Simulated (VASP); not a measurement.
Energy against volume of AlB2 (AlB2 type). All values below come from PW91 GGA, VASP's PBE PAW potentials (set 64) (plane waves; VASP). Numerical set-up: 520 eV cut-off, 12×12×9 Γ-centred mesh, first-order Methfessel-Paxton smearing of 0.10 eV, potentials Al B.

Shape and ions are relaxed at each volume.

```tsv
V (Å³/atom)	E (eV/atom)
8.089	-5.71014
8.347	-5.72449
8.605	-5.72889
8.863	-5.72541
```

Task: Fit these four points and predict the energy of the run at 9.122 Å³/atom.

Result: A cubic in V^(−2/3), the third-order Birch-Murnaghan form, passes through the four points with V0 = 8.61 Å³/atom and B0 = 162 GPa, and gives -5.7157 eV/atom there. The run gave -5.7147 eV/atom, +1.0 meV/atom from the fit; all five points give B0 = 169 GPa.

The compound is AlB2 in the AlB2 type structure. It was relaxed first.
